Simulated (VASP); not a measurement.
# YSb (Fm-3m) in VASP: notebook

The runs below take YSb through single point, with PBE.

Program: VASP 6.6.1. These are calculated values, not measurements. Logs are shortened: lines on timing, memory, paths and dates and some standing lists are left out, and cuts for length are marked.

## (1) Starting point

Symmetry: Fm-3m, No. 225, cubic system. The conventional cell has a = 6.100 Å, b = 6.100 Å, c = 6.100 Å, α = 90.00°, β = 90.00°, γ = 90.00°. Around Sb (site symmetry m-3m) lie 6 Y at 3.05 Å. Y (site symmetry m-3m) has 6 Sb at 3.05 Å as nearest neighbours.

The cell was built by a generator and needn't be a form met in nature.

## (2) Single point, PBE

INCAR

```
SYSTEM = YSb
  PREC = Accurate
  ENCUT = 520
  EDIFF = 1E-7
  ISMEAR = 1
  SIGMA = 0.0227
  LREAL = .False.
  LASPH = .True.
  NELM = 100
  ALGO = Normal
  ISIF = 2
  LWAVE = .False.
  LCHARG = .False.
  GGA = PE
  NBANDS = 15
```

KPOINTS

```
regular mesh
0
Gamma
  5 5 5
  0 0 0
```

POSCAR

```
YSb
1.0
    0.0000000000      3.0499980000      3.0499980000
    3.0499980000      0.0000000000      3.0499980000
    3.0499980000      3.0499980000      0.0000000000
Sb Y
1 1
Direct
    0.0000000000      0.0000000000      0.0000000000
    0.5000000000      0.5000000000      0.5000000000
```

Potentials or basis: VASP PAW PBE potentials, release 64 (Sb, Y_sv).

Started as:

```console
> cat potpaw_PBE.64/Sb/POTCAR potpaw_PBE.64/Y_sv/POTCAR > POTCAR
> mpirun -np 1 vasp_std > vasp.out
```

OUTCAR:

```text
SYSTEM = YSb
   PREC = Accurate
   ENCUT = 520
   EDIFF = 1E-7
   ISMEAR = 1
   LREAL = .False.
   LASPH = .True.
   NELM = 100
   ISIF = 2
   GGA = PE

 ion  position               nearest neighbor table
   1  0.000  0.000  0.000-   2 3.05   2 3.05   2 3.05   2 3.05   2 3.05   2 3.05
   2  0.500  0.500  0.500-   1 3.05   1 3.05   1 3.05   1 3.05   1 3.05   1 3.05

  LATTYP: Found a face centered cubic cell.
 ALAT       =     6.0999960000

  Lattice vectors:

 A1 = (   0.0000000000,   3.0499980000,   3.0499980000)
 A2 = (   3.0499980000,   0.0000000000,   3.0499980000)
 A3 = (   3.0499980000,   3.0499980000,   0.0000000000)

Analysis of symmetry for initial positions (statically):
=====================================================================
 Subroutine PRICEL returns:
 Original cell was already a primitive cell.

 Routine SETGRP: Setting up the symmetry group for a
 face centered cubic supercell.

 Subroutine GETGRP returns: Found 48 space group operations
 (whereof 48 operations were pure point group operations)
 out of a pool of 48 trial point group operations.

The static configuration has the point symmetry O_h .

Analysis of symmetry for dynamics (positions and initial velocities):
=====================================================================
 Subroutine PRICEL returns:
 Original cell was already a primitive cell.

 Routine SETGRP: Setting up the symmetry group for a
 face centered cubic supercell.

 Subroutine GETGRP returns: Found 48 space group operations
 (whereof 48 operations were pure point group operations)
 out of a pool of 48 trial point group operations.

The dynamic configuration has the point symmetry O_h .

 Subroutine INISYM returns: Found 48 space group operations
 (whereof 48 operations are pure point group operations),
 and found     1 'primitive' translations

----------------------------------------------------------------------------------------

                                     Primitive cell

  volume of cell :      56.7451

  direct lattice vectors                    reciprocal lattice vectors
     0.000000000  3.049998000  3.049998000    -0.163934534  0.163934534  0.163934534
     3.049998000  0.000000000  3.049998000     0.163934534 -0.163934534  0.163934534
     3.049998000  3.049998000  0.000000000     0.163934534  0.163934534 -0.163934534

  length of vectors
     4.313348537  4.313348537  4.313348537     0.283942942  0.283942942  0.283942942

  position of ions in fractional coordinates (direct lattice)
     0.000000000  0.000000000  0.000000000
     0.500000000  0.500000000  0.500000000

  ion indices of the primitive-cell ions
   primitive index   ion index
                 1           1
                 2           2

----------------------------------------------------------------------------------------

 KPOINTS: regular mesh

Automatic generation of k-mesh.
 Grid dimensions read from file:
 generate k-points for:    5    5    5

 Generating k-lattice:

  Cartesian coordinates                     Fractional coordinates (reciprocal lattice)
    -0.032786907  0.032786907  0.032786907     0.200000000  0.000000000  0.000000000
     0.032786907 -0.032786907  0.032786907     0.000000000  0.200000000  0.000000000
     0.032786907  0.032786907 -0.032786907     0.000000000  0.000000000  0.200000000

  Length of vectors
     0.056788588  0.056788588  0.056788588

  Shift w.r.t. Gamma in fractional coordinates (k-lattice)
     0.000000000  0.000000000  0.000000000

 Subroutine IBZKPT returns following result:
 ===========================================

 Found     10 irreducible k-points:

 Following reciprocal coordinates:
            Coordinates               Weight
  0.000000  0.000000  0.000000      1.000000
  0.200000  0.000000  0.000000      8.000000
  0.400000  0.000000  0.000000      8.000000
  0.200000  0.200000  0.000000      6.000000
  0.400000  0.200000  0.000000     24.000000
 -0.400000  0.200000  0.000000     24.000000
 -0.200000  0.200000  0.000000     12.000000
  0.400000  0.400000  0.000000      6.000000
 -0.400000  0.400000  0.000000     12.000000
 -0.400000  0.400000  0.200000     24.000000
   k-points           NKPTS =     10   k-points in BZ     NKDIM =     10   number of bands    NBANDS=     15
   number of dos      NEDOS =    301   number of ions     NIONS =      2
   total plane-waves  NPLWV =  32768
   dimension x,y,z NGX =    32 NGY =   32 NGZ =   32
   dimension x,y,z NGXF=    64 NGYF=   64 NGZF=   64
   ions per type =               1   1
   NGX,Y,Z   is equivalent  to a cutoff of  12.33, 12.33, 12.33 a.u.
   NGXF,Y,Z  is equivalent  to a cutoff of  24.67, 24.67, 24.67 a.u.
 SYSTEM =  YSb
   PREC   = accura    normal or accurate (medium, high low for compatibility)
   ISTART =      0    job   : 0-new  1-cont  2-samecut
   ICHARG =      2    charge: 1-file 2-atom 10-const
   ISPIN  =      1    spin polarized calculation?
   LNONCOLLINEAR =      F non collinear calculations
   LSORBIT =      F    spin-orbit coupling
   LASPH  =      T    aspherical Exc in radial PAW
   ENCUT  =  520.0 eV  38.22 Ry    6.18 a.u.   8.02  8.02  8.02*2*pi/ulx,y,z
   NELM   =    100;   NELMIN=  2; NELMDL= -5     # of ELM steps
   EDIFF  = 0.1E-06   stopping-criterion for ELM
   LREAL  =      F    real-space projection
   EDIFFG = 0.1E-05   stopping-criterion for IOM
   NSW    =      0    number of steps for IOM
   IBRION =     -1    ionic relax: 0-MD 1-quasi-New 2-CG
   NFREE  =      0    steps in history (QN), initial steepest desc. (CG)
   ISIF   =      2    stress and relaxation
   ISYM   =      2    0-nonsym 1-usesym 2-fastsym
   POTIM  = 0.5000    time-step for ionic-motion
   TEBEG  =    0.0;   TEEND  =   0.0 temperature during run
   PSTRESS=    0.0 pullay stress
   NELECT =      16.0000    total number of electrons
   NUPDOWN=      -1.0000    fix difference up-down
   EMIN   =  10.00;   EMAX   =-10.00  energy-range for DOS
   EFERMI =   0.00;   METHOD = LEGACY
   ISMEAR =     1;   SIGMA  =   0.02  broadening in eV -4-tet -1-fermi 0-gaus
   EFERMI_NEDOS =   21; number of points for ismear=-14 and -15
   IALGO  =     38    algorithm
   IMIX   =      4    mixing-type and parameters
     AMIX     =   0.40;   BMIX     =  1.00
     AMIX_MAG =   1.60;   BMIX_MAG =  1.00
  volume/ion in A,a.u.               =      28.37       191.47
  Fermi-wavevector in a.u.,A,eV,Ry     =   1.073508  2.028636 15.679617  1.152419
  Thomas-Fermi vector in A             =   2.209309
   LORBIT       =      0    0 simple, 1 ext, 2 COOP (PROOUT), +10 PAW based schemes
   GGA     = PE    functional components
   LHFCALC =     F    Hartree Fock is set to
   AEXX    =    0.0000 exact exchange contribution
   IVDW    =     0    specifies the selected vdW correction
   LEPSILON=     F    determine dielectric tensor
   LRPA    =     F    only Hartree local field effects (RPA)
 non-spin polarized calculation
 Methfessel and Paxton  Order N= 1 SIGMA  =   0.02
  energy-cutoff  :      520.00
  volume of cell :       56.75
 maximum number of plane-waves:      1538
   NGX = 17   NGY = 17   NGZ = 17

 number of electron      16.0000000 magnetization

 Free energy of the ion-electron system (eV)
  ---------------------------------------------------
  ext. energy  EPLUGINS =         0.00000000
  ---------------------------------------------------
  free energy    TOTEN  =       -12.86790031 eV

  energy without entropy =      -12.86745907  energy(sigma->0) =      -12.86775323

 E-fermi :   5.1135     XC(G=0):  -9.8548

 val. band max:        5.1064562237   @ k =   0.2000   0.2000   0.0000
 cond. band min:       5.8551735161   @ k =   0.2000   0.2000   0.0000
 fundamental gap:      0.7487172924
 Fermi energy:         5.1135021666

 k-point     1 :       0.0000    0.0000    0.0000
  band No.  band energies     occupation
      1     -37.2541      2.00000
      2     -17.2293      2.00000
      3     -17.2293      2.00000
      4     -17.2293      2.00000
      5      -4.5302      2.00000
      6       6.2955      0.00000
      7       6.2955      0.00000
      8       6.2955      0.00000
      9       6.5704      0.00000
     10       6.5704      0.00000
     11       6.5704      0.00000
     12       7.2225      0.00000
     13       7.2225      0.00000
     14       9.8032      0.00000
     15      12.0212      0.00000

 k-point     2 :       0.2000    0.0000    0.0000
  band No.  band energies     occupation
      1     -37.2519      2.00000
      2     -17.2727      2.00000
      3     -17.2310      2.00000
      4     -17.2310      2.00000
      5      -4.0970      2.00000
      6       3.7887      2.00000
      7       4.7422      2.00000
      8       4.7422      2.00000
      9       7.1173      0.00000
     10       7.1173      0.00000
     11       7.2586      0.00000
     12       9.3461      0.00000
     13       9.3461      0.00000
     14      11.5913      0.00000
     15      12.9939      0.00000

 k-point     3 :       0.4000    0.0000    0.0000
  band No.  band energies     occupation
      1     -37.2484      2.00000
      2     -17.3412      2.00000
      3     -17.2337      2.00000
      4     -17.2337      2.00000
      5      -3.1566      2.00000
      6       1.5316      2.00000
      7       3.7533      2.00000
      8       3.7533      2.00000
      9       8.0468      0.00000
     10       8.1939      0.00000
     11       8.1939      0.00000
     12       9.9287      0.00000
     13      11.6555      0.00000
     14      11.6555      0.00000
     15      12.8898      0.00000

 k-point     4 :       0.2000    0.2000    0.0000
  band No.  band energies     occupation
      1     -37.2511      2.00000
      2     -17.2645      2.00000
      3     -17.2429      2.00000
      4     -17.2429      2.00000
      5      -4.0093      2.00000
      6       3.3431      2.00000
      7       5.1065      1.49835
      8       5.1065      1.49835
      9       5.8552      0.00000
     10       7.4886      0.00000
     11       8.4920      0.00000
     12       8.4920      0.00000
     13       8.8478      0.00000
     14      13.1533      0.00000
     15      13.5324      0.00000

 k-point     5 :       0.4000    0.2000    0.0000
  band No.  band energies     occupation
      1     -37.2479      2.00000
      2     -17.3153      2.00000
      3     -17.2510      2.00000
      4     -17.2489      2.00000
      5      -3.3735      2.00000
      6       2.2281      2.00000
      7       3.7432      2.00000
      8       4.2939      2.00000
      9       6.5269      0.00000
     10       8.3521      0.00000
     11       8.7600      0.00000
     12       9.6070      0.00000
     13      10.3725      0.00000
     14      11.4907      0.00000
     15      13.0639      0.00000

 k-point     6 :      -0.4000    0.2000    0.0000
  band No.  band energies     occupation
      1     -37.2467      2.00000
      2     -17.3332      2.00000
      3     -17.2657      2.00000
      4     -17.2408      2.00000
      5      -2.9949      2.00000
      6       1.6689      2.00000
      7       3.3002      2.00000
      8       3.7564      2.00000
      9       7.8716      0.00000
     10       8.3240      0.00000
     11       8.4665      0.00000
     12      10.0617      0.00000
     13      10.6865      0.00000
     14      11.1094      0.00000
     15      13.5865      0.00000

 k-point     7 :      -0.2000    0.2000    0.0000
  band No.  band energies     occupation
      1     -37.2492      2.00000
      2     -17.3019      2.00000
      3     -17.2588      2.00000
      4     -17.2296      2.00000
      5      -3.5422      2.00000
      6       2.5223      2.00000
      7       3.9184      2.00000
      8       3.9741      2.00000
      9       7.3440      0.00000
     10       8.1685      0.00000
     11       8.4821      0.00000
     12       8.6478      0.00000
     13      11.0157      0.00000
     14      11.9841      0.00000
     15      13.2380      0.00000

 k-point     8 :       0.4000    0.4000    0.0000
  band No.  band energies     occupation
      1     -37.2460      2.00000
      2     -17.3189      2.00000
      3     -17.2654      2.00000
      4     -17.2654      2.00000
      5      -3.3585      2.00000
      6       2.4182      2.00000
      7       4.7706      2.00000
      8       4.7706      2.00000
      9       5.0586      2.00330
     10       7.9980      0.00000
     11       9.1636      0.00000
     12       9.2527      0.00000
     13       9.2527      0.00000
     14      10.4384      0.00000
     15      15.4353      0.00000

 k-point     9 :      -0.4000    0.4000    0.0000
  band No.  band energies     occupation
      1     -37.2453      2.00000
      2     -17.3168      2.00000
      3     -17.2878      2.00000
      4     -17.2604      2.00000
      5      -3.1493      2.00000
      6       2.6601      2.00000
      7       3.1292      2.00000
      8       4.2835      2.00000
      9       6.1832      0.00000
     10       8.8881      0.00000
     11       9.1272      0.00000
     12       9.1486      0.00000
     13       9.2105      0.00000
     14      11.1563      0.00000
     15      14.5608      0.00000

 k-point    10 :      -0.4000    0.4000    0.2000
  band No.  band energies     occupation
      1     -37.2459      2.00000
      2     -17.3128      2.00000
      3     -17.2849      2.00000
      4     -17.2578      2.00000
      5      -3.0934      2.00000
      6       2.3541      2.00000
      7       3.3098      2.00000
      8       3.6363      2.00000
      9       7.3131      0.00000
     10       8.1940      0.00000
     11       8.7459      0.00000
     12       9.2174      0.00000
     13      10.1150      0.00000
     14      12.1002      0.00000
     15      13.8046      0.00000

------------------------ aborting loop because EDIFF is reached ----------------------------------------

  FORCE on cell =-STRESS in cart. coord.  units (eV):
  Direction    XX          YY          ZZ          XY          YZ          ZX
  --------------------------------------------------------------------------------------
  -------------------------------------------------------------------------------------
  Total        1.1891228      1.1891228      1.1891228      0.0000000      0.0000000     -0.0000000
  in kB       33.5744285     33.5744285     33.5744285      0.0000000      0.0000000     -0.0000000
  external PRESSURE =      33.5744285 kB  Pullay stress =       0.0000000 kB

 VOLUME and BASIS-vectors are now :
 -----------------------------------------------------------------------------
  energy-cutoff  :      520.00
  volume of cell :       56.75
      direct lattice vectors                 reciprocal lattice vectors
     0.000000000  3.049998000  3.049998000    -0.163934534  0.163934534  0.163934534
     3.049998000  0.000000000  3.049998000     0.163934534 -0.163934534  0.163934534
     3.049998000  3.049998000  0.000000000     0.163934534  0.163934534 -0.163934534

 POSITION                                       TOTAL-FORCE (eV/Angst)
 -----------------------------------------------------------------------------------
      0.00000      0.00000      0.00000        -0.000000      0.000000     -0.000000
      3.05000      3.05000      3.05000         0.000000     -0.000000      0.000000
 -----------------------------------------------------------------------------------
    total drift:                               -0.000000     -0.000000      0.000000

  FREE ENERGIE OF THE ION-ELECTRON SYSTEM (eV)
  ---------------------------------------------------
  free  energy   TOTEN  =       -12.8679003120 eV

  energy  without entropy=      -12.8674590685  energy(sigma->0) =      -12.86775323
```

Wall time 14 s (1 thread of Intel Xeon Platinum 8259CL at 2.50GHz (Skylake/Cascade Lake), shared host); peak memory 0.19 GiB.

Results:

```
Free energy            : -12.8679 eV
Pressure               : 3.4 GPa
Band gap on the k mesh : none (metal or under the smearing width)
```

Spin-orbit coupling is left out, which matters for the levels of Sb.

(Part 1 of 2 ends here.)
